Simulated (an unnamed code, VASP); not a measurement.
**ZnH2Se (ZnSe wire along [110], 8 atoms a period, H-terminated): VASP beside the unnamed code**

Aim: how closely do two programs agree when they are given the same cell, functional and k mesh? Of the first pair: The structure shown is the start of the unnamed-code relaxation below; VASP solves that cell, so the two are compared at the walk's first step.

Calculated with the unnamed code; plane waves, with VASP 6.6.1 beside it; PBE.

## (1) The structure

The cell holds 16 atoms: 8 H, 4 Zn and 4 Se. Its edges and angles: a = 15.788 Å, b = 13.439 Å, c = 4.059 Å, α = 90.0°, β = 90.0°, γ = 90.0°. Vacuum lies along a and b. The structure's axis is c.

## (2) the unnamed code: relaxation, PBE

The unnamed code runs on its PAW soft_1 files.

The two programs are compared at the cell with which this relaxation starts, whose forces are those of its first step.

Contents of input.yaml:

```yaml
crystal:
  lattice:
    - [15.788, 0.0, 0.0]
    - [0.0, 13.439, 0.0]
    - [0.0, 0.0, 4.058792924]
  atoms:
    - { symbol: H, position: [0.397137066, 0.252995015, 0.0] }
    - { symbol: Zn, position: [0.454915976, 0.348989106, 0.0] }
    - { symbol: H, position: [0.215353433, 0.595991194, 0.5] }
    - { symbol: H, position: [0.215353433, 0.404003011, 0.5] }
    - { symbol: Zn, position: [0.273132343, 0.499997102, 0.5] }
    - { symbol: Se, position: [0.545807792, 0.651005099, 0.5] }
    - { symbol: Se, position: [0.545807792, 0.348989106, 0.5] }
    - { symbol: H, position: [0.602855323, 0.745784075, 0.5] }
    - { symbol: H, position: [0.602855323, 0.25421013, 0.5] }
    - { symbol: Zn, position: [0.636699609, 0.499997102, 0.5] }
    - { symbol: Se, position: [0.364024159, 0.499997102, 0.0] }
    - { symbol: H, position: [0.397137066, 0.74699919, 0.0] }
    - { symbol: Zn, position: [0.454915976, 0.651005099, 0.0] }
    - { symbol: Se, position: [0.727591425, 0.499997102, 0.0] }
    - { symbol: H, position: [0.784638957, 0.594776079, 0.0] }
    - { symbol: H, position: [0.784638957, 0.405218126, 0.0] }
kpoints:
  mp_grid: { grid: [1, 1, 20] }
scf:
  occupations: { method: fermi_dirac, width: 0.05 }
hamiltonian:
  xc: pbe
  pseudopotentials: { kind: paw, paw: { folder: soft_1 } }
relax:
  cell: { fix: [a, b, alpha, beta, gamma] }
  max_steps: 45
  f_tol: 0.03
```

Command:

```bash
$ dft run input.yaml --threads 4 --pin off --max-ram 16384MiB --backend cpu --events-out ev --progress --plain --runs-dir out
```

Numbers of over 12 decimals in the logs are rounded to 6 here.

The log of the run:

```text
Engine: dft, x86_64-unknown-linux-gnu
Pseudopotentials: kind: paw
Pseudopotential: H, paw, valence charge 1, recommended cutoff 420 eV (normal), soft_1/H.paw
Pseudopotential: Zn, paw, valence charge 12, recommended cutoff 420 eV (normal), soft_1/Zn.paw
Pseudopotential: Se, paw, valence charge 16, recommended cutoff 420 eV (normal), soft_1/Se.paw
Functional definition: PBE
  parameter kappa = 0.804
  parameter beta = 0.066725
  exchange = pbe_x(kappa = kappa, mu = beta*pi^2/3)
  correlation = pbe_c(beta = beta)
Crystal: 16 atoms, lattice volume = 861.174 Å³
Basis set: ecut = 420 eV, 16873 PW (Γ), exchange–correlation on 216×180×60 points (8 copies of the dense FFT grid, shifted against one another)
Bands: 76, of which v1, the nominal top of the filled ones, is band 60 counted from 1 (59 counted from 0)
Symmetry: 4 space group operations
Space group: Pmm2 (ITA 25), of the structure as read, at distance tolerance 9.5e-5 Å
k-points: 11 of 20
Non-local potential: H, projectors of the file, l = 0: 2, l = 1: 1
Non-local potential: Zn, projectors of the file, l = 0: 2, l = 1: 2, l = 2: 3, l = 3: 1
Non-local potential: Se, projectors of the file, l = 0: 2, l = 1: 2, l = 2: 3, l = 3: 1
PAW form: soft (Blöchl's): semilocal exchange-correlation on the pseudo side does not see the compensation charge
PAW one-centre angular grid: H, 110 points (default); XC on 64 Gauss nodes
PAW one-centre angular grid: Zn, 590 points (default); XC on 64 Gauss nodes
PAW one-centre angular grid: Se, 590 points (default); XC on 64 Gauss nodes
Initial density: superposition of atomic densities (neutral atoms: chi_scale 0, normalization atom)
Initial wavefunctions: pseudopotential atomic-orbital guess
Functional: x = pbe(κ = 0.804, μ = 0.219515), c = pbe(β = 0.066725)
SCF iter   1: F=—  HF=-35282.099673 eV  |F-HF|=—  |Δ(HF+E_count)|=         —  Δρ=3.23e-2  dr2=2.03e1  ethr=3.10e-3  ⟨swp⟩=8.2  Hψ=4125  notcnv=0  defer=21
preconditioner: auto → Resta (q_TF=auto, 1.964 Å⁻¹)  ε∞=2.3  [insulator: Δε(μ)=3.022 eV  Ē_g=9.990 eV  σ=0.050 eV  W_gap=1.00  n_scr=110 (ndim 8)  ℏωp=11.3 eV  f_vac=0.640  D(μ)=0.00/eV (n_scr^D=0)  ε∞_Penn≈2.3  vacuum switching on, ρ_ref=7.2e-3 e/Å³]
SCF iter   2: F=—  HF=-35278.658477 eV  |F-HF|=—  |Δ(HF+E_count)|=    3.44e0  Δρ=2.56e-2  dr2=3.70e1  ethr=3.10e-3  ⟨swp⟩=4.6  Hψ=1593  notcnv=0  defer=105
preconditioner: auto → LDOS  [metal: Δε(μ)=0.080 eV  Ē_g=9.883 eV  σ=0.050 eV  W_gap=0.38  n_scr=110 (ndim 8)  ℏωp=11.3 eV  f_vac=0.648  D(μ)=4.93/eV (n_scr^D=20)  β→1.0]
SCF iter   3: F=—  HF=-35277.116412 eV  |F-HF|=—  |Δ(HF+E_count)|=    1.54e0  Δρ=1.27e-2  dr2=5.29e0  ethr=3.10e-3  ⟨swp⟩=4.2  Hψ=1559  notcnv=0  defer=67
SCF iter   4: F=—  HF=-35276.462525 eV  |F-HF|=—  |Δ(HF+E_count)|=   6.54e-1  Δρ=1.06e-2  dr2=3.34e0  ethr=3.10e-3  ⟨swp⟩=3.0  Hψ=1513  notcnv=0  defer=103
SCF iter   5: F=—  HF=-35275.988723 eV  |F-HF|=—  |Δ(HF+E_count)|=   4.74e-1  Δρ=3.79e-3  dr2=8.37e-1  ethr=2.78e-3  ⟨swp⟩=3.4  Hψ=1411  notcnv=0  defer=73
SCF iter   6: F=—  HF=-35276.110968 eV  |F-HF|=—  |Δ(HF+E_count)|=   1.22e-1  Δρ=1.18e-2  dr2=7.78e0  ethr=6.98e-4  ⟨swp⟩=3.3  Hψ=1116  notcnv=0  defer=70  recentre
SCF iter   7: F=—  HF=-35275.985536 eV  |F-HF|=—  |Δ(HF+E_count)|=   1.25e-1  Δρ=3.56e-3  dr2=6.83e-1  ethr=6.98e-4  ⟨swp⟩=2.4  Hψ=866  notcnv=0  defer=70
SCF iter   8: F=—  HF=-35275.974119 eV  |F-HF|=—  |Δ(HF+E_count)|=   1.14e-2  Δρ=2.49e-3  dr2=3.75e-1  ethr=5.69e-4  ⟨swp⟩=1.6  Hψ=981  notcnv=0  defer=70
SCF iter   9: F=—  HF=-35275.964449 eV  |F-HF|=—  |Δ(HF+E_count)|=   9.67e-3  Δρ=1.11e-3  dr2=6.83e-2  ethr=3.12e-4  ⟨swp⟩=1.0  Hψ=766  notcnv=0  defer=70
SCF iter  10: F=—  HF=-35275.962994 eV  |F-HF|=—  |Δ(HF+E_count)|=   1.46e-3  Δρ=4.77e-4  dr2=1.14e-2  ethr=5.70e-5  ⟨swp⟩=1.0  Hψ=766  notcnv=0  defer=70
SCF iter  11: F=—  HF=-35275.962746 eV  |F-HF|=—  |Δ(HF+E_count)|=   2.48e-4  Δρ=1.68e-4  dr2=4.26e-4  ethr=9.51e-6  ⟨swp⟩=1.0  Hψ=766  notcnv=0  defer=70
SCF iter  12: F=—  HF=-35275.962743 eV  |F-HF|=—  |Δ(HF+E_count)|=   2.24e-6  Δρ=1.28e-4  dr2=7.80e-4  ethr=3.55e-7  ⟨swp⟩=2.0  Hψ=1161  notcnv=0  defer=70
SCF iter  13: F=—  HF=-35275.962724 eV  |F-HF|=—  |Δ(HF+E_count)|=   1.94e-5  Δρ=5.61e-5  dr2=1.08e-4  ethr=3.55e-7  ⟨swp⟩=1.0  Hψ=766  notcnv=0  defer=70
SCF iter  14: F=—  HF=-35275.962724 eV  |F-HF|=—  |Δ(HF+E_count)|=   7.45e-8  Δρ=3.60e-5  dr2=2.67e-5  ethr=8.96e-8  ⟨swp⟩=2.0  Hψ=789  notcnv=0  defer=70
SCF iter  15: F=—  HF=-35275.962834 eV  |F-HF|=—  |Δ(HF+E_count)|=   1.10e-4  Δρ=2.62e-5  dr2=1.02e-5  ethr=2.23e-8  ⟨swp⟩=2.0  Hψ=871  notcnv=0  defer=70
SCF iter  16: F=—  HF=-35275.962835 eV  |F-HF|=—  |Δ(HF+E_count)|=   5.81e-7  Δρ=2.07e-5  dr2=5.45e-6  ethr=8.49e-9  ⟨swp⟩=2.0  Hψ=1165  notcnv=0  defer=70
SCF iter  17: F=—  HF=-35275.962835 eV  |F-HF|=—  |Δ(HF+E_count)|=   6.07e-7  Δρ=1.12e-5  dr2=1.53e-6  ethr=4.55e-9  ⟨swp⟩=2.0  Hψ=1070  notcnv=0  defer=70
[...]
SCF iter   3: F=—  HF=-35279.015420 eV  |F-HF|=—  |Δ(HF+E_count)|=   4.32e-5  Δρ=2.45e-4  dr2=4.86e-4  ethr=1.65e-6  ⟨swp⟩=2.0  Hψ=1331  notcnv=0
SCF iter   4: F=—  HF=-35279.015432 eV  |F-HF|=—  |Δ(HF+E_count)|=   1.22e-5  Δρ=7.86e-5  dr2=3.51e-5  ethr=4.05e-7  ⟨swp⟩=2.0  Hψ=1330  notcnv=0
SCF iter   5: F=—  HF=-35279.015432 eV  |F-HF|=—  |Δ(HF+E_count)|=   2.53e-7  Δρ=2.33e-5  dr2=4.30e-6  ethr=2.92e-8  ⟨swp⟩=2.0  Hψ=1383  notcnv=0
SCF iter   6: F=—  HF=-35279.015433 eV  |F-HF|=—  |Δ(HF+E_count)|=   1.31e-6  Δρ=9.14e-6  dr2=9.21e-7  ethr=3.58e-9  ⟨swp⟩=2.0  Hψ=1474  notcnv=0
SCF iter   7: F=-35279.015433 eV  HF=-35279.015433 eV  |F-HF|=7.04e-8  |Δ(HF+E_count)|=   6.04e-8  Δρ=2.27e-6  dr2=4.76e-8  ethr=4.85e-10  ⟨swp⟩=4.9  Hψ=2892  notcnv=0
SCF 31 converged in 7 iterations: F = -35279.015433 eV  dr2 = 4.76e-8
relax step  31: F+E_penalty+E_count = -35279.01543327 eV  Δ(F+E_penalty+E_count) = -4.903e-3 eV  max|allowed force component| = 4.925e-2 eV/Å  Δτ_max = 0.0334 Å  P = -0.015 GPa  Ω = 908.028 Å³  energy of the carried Pulay correction = -7.175e-3 eV  fix = [a, b, alpha, beta, gamma]  reactions: a -0.027, b -0.002 GPa  (7 SCF iters, dr2 threshold 5.82e-7 eV, accepted)
[...]
relax step  32: F+E_penalty+E_count = -35279.01616968 eV  Δ(F+E_penalty+E_count) = -7.364e-4 eV  max|allowed force component| = 5.288e-3 eV/Å  Δτ_max = 0.0086 Å  P = -0.005 GPa  Ω = 906.506 Å³  energy of the carried Pulay correction = -6.948e-3 eV  fix = [a, b, alpha, beta, gamma]  reactions: a -0.021, b +0.011 GPa  (5 SCF iters, dr2 threshold 1.52e-7 eV, accepted)
[...]
relax step  33: F+E_penalty+E_count = -35279.02461112 eV  Δ(F+E_penalty+E_count) = -8.441e-3 eV  max|allowed force component| = 4.742e-3 eV/Å  Δτ_max = 0.0000 Å  P = -0.001 GPa  Ω = 906.506 Å³  fix = [a, b, alpha, beta, gamma]  reactions: a -0.019, b +0.013 GPa  stress off target by 3.28e-3 GPa on what of the cell is left free  SCF on the basis re-selected at this cell (its energy is not comparable with the rows above)  (9 SCF iters)
basis re-selected at this cell: Δ(F+E_penalty+E_count) = -8.441e-3 eV, ΔP = +0.004 GPa vs the last step (what re-selecting the basis moved, of the pressure what is left beyond the Pulay correction that the steps carried, after the strain that the cell walked since its last selection, with what the two solves' SCF thresholds leave and, on support functions, any second-order correction that the steps lacked; it is no m [...]
SCF converged after 9 iterations
Free energy (F): -35279.024611 eV
Harris-Foulkes:  -35279.024611 eV  (|F-HF|=1.42e-8)
Internal energy: -35279.024611 eV  (E = F + TS)
E sigma→0 (E₀):  -35279.024611 eV
Fermi energy:    -2.256509 eV
--- Per-component energies (eV) ---
  E_band       = -2685.329286
  E_kinetic    = 1127.843292
  E_local      = -56309.907029  (includes V_loc(G=0)·N_el)
  E_nonlocal   = 1863.152547
  E_hartree    = 26856.799746
  E_xc         = -717.990732
  E_vxc        = -646.954373  (∫ρ·V_xc dr)
  E_paw        = -16112.526119  (= ΣΔE_a)
  E_vpaw       = -2433.052117  (= ΣTr[D̂ρ^β])
  E_aug_tail   = -0.010062  (compensation charges beyond the density's cutoff)
  E_ewald      = 8013.613746
  E_smearing   = -0.000000  (= −TS)
  E_closure    = 0.000000  (closes the sum)
  Σ components = -35279.024611   (vs F -35279.024611, Δ=0.00e0)
--- Forces (eV/Å), atoms counted from 1 ---
  atom   1  H     -0.00171998     0.00212732     0.00000000
  atom   2  Zn     0.00131492    -0.00298989    -0.00000000
  atom   3  H      0.00067979    -0.00009777    -0.00000000
  atom   4  H      0.00067979     0.00009777    -0.00000000
  atom   5  Zn    -0.00197017     0.00000000     0.00000000
  atom   6  Se    -0.00092753     0.00464668    -0.00000000
  atom   7  Se    -0.00092753    -0.00464668     0.00000000
  atom   8  H      0.00354714    -0.00092659    -0.00000000
  atom   9  H      0.00354714     0.00092659     0.00000000
  atom  10  Zn    -0.00474254     0.00000000     0.00000000
  atom  11  Se     0.00254330    -0.00000000    -0.00000000
  atom  12  H     -0.00171998    -0.00212732    -0.00000000
  atom  13  Zn     0.00131492     0.00298989     0.00000000
  atom  14  Se     0.00314610    -0.00000000    -0.00000000
  atom  15  H     -0.00238315    -0.00064859    -0.00000000
  atom  16  H     -0.00238315     0.00064859    -0.00000000
  max |Σ_I F_I| component: 9.29e-7 eV/Å
--- Stress (GPa, compression-positive) ---
       -0.018750      -0.000000      -0.000000
       -0.000000       0.012643       0.000000
       -0.000000       0.000000       0.003279
  P = ⅓ Tr σ = -0.0009 GPa (-0.009 kbar)
--- Relaxed structure (32 steps of the walk, 30 accepted, 1 SCFs on fresh bases) ---
  F+E_penalty+E_count = -35279.02461112 eV   max|allowed force component| = 4.742e-3 eV/Å   (the final SCF, on the basis selected at the relaxed cell)
  cell:  # Å, volume = 906.5061 Å³
    - [15.788, 0, 0]
    - [0, 13.439, 0]
    - [0, 0, 4.272447]
  atoms:
    - { symbol: H, position: [0.416571, 0.232050, -4.196295231234108e-18] }
    - { symbol: Zn, position: [0.459045, 0.335007, -8.915831920791902e-19] }
    - { symbol: H, position: [0.215276, 0.613757, 0.5] }
    - { symbol: H, position: [0.215276, 0.386243, 0.5] }
    - { symbol: Zn, position: [0.219355, 0.5, 0.5] }
    - { symbol: Se, position: [0.557992, 0.657465, 0.5] }
    - { symbol: Se, position: [0.557992, 0.342535, 0.5] }
    - { symbol: H, position: [0.629933, 0.585643, 0.5] }
    - { symbol: H, position: [0.629933, 0.414357, 0.5] }
    - { symbol: Zn, position: [0.466859, 0.5, 0.5] }
    - { symbol: Se, position: [0.380269, 0.5, -3.507656122883399e-18] }
    - { symbol: H, position: [0.416571, 0.767950, -4.196295231234102e-18] }
    - { symbol: Zn, position: [0.459045, 0.664993, -8.915831920791702e-19] }
    - { symbol: Se, position: [0.749066, 0.5, -4.6369650450880054e-18] }
    - { symbol: H, position: [0.814841, 0.578305, -6.521578360852645e-18] }
    - { symbol: H, position: [0.814841, 0.421695, -6.521578360852647e-18] }
```

It took 13 min on 4 threads of Intel Xeon Platinum 8259CL at 2.50GHz (Skylake/Cascade Lake), shared host; peak memory 2.1 GiB.

[end of part 1 of 2]

[Lines on the potential files, build, host, timing and source positions are cut from VASP's logs without a mark.]

[Logs are printed without paths, hosts, clocks, repeated set-up lines and the standing remarks that a program may print on its own settings, such as how far it seeks lower states.]

[Hosts, paths, dates, database ids (printed as entryN), source tags and the programs' standing remarks are cut or masked in the printed files.]

[VASP runs that did not converge can be left out without a line of their own.]
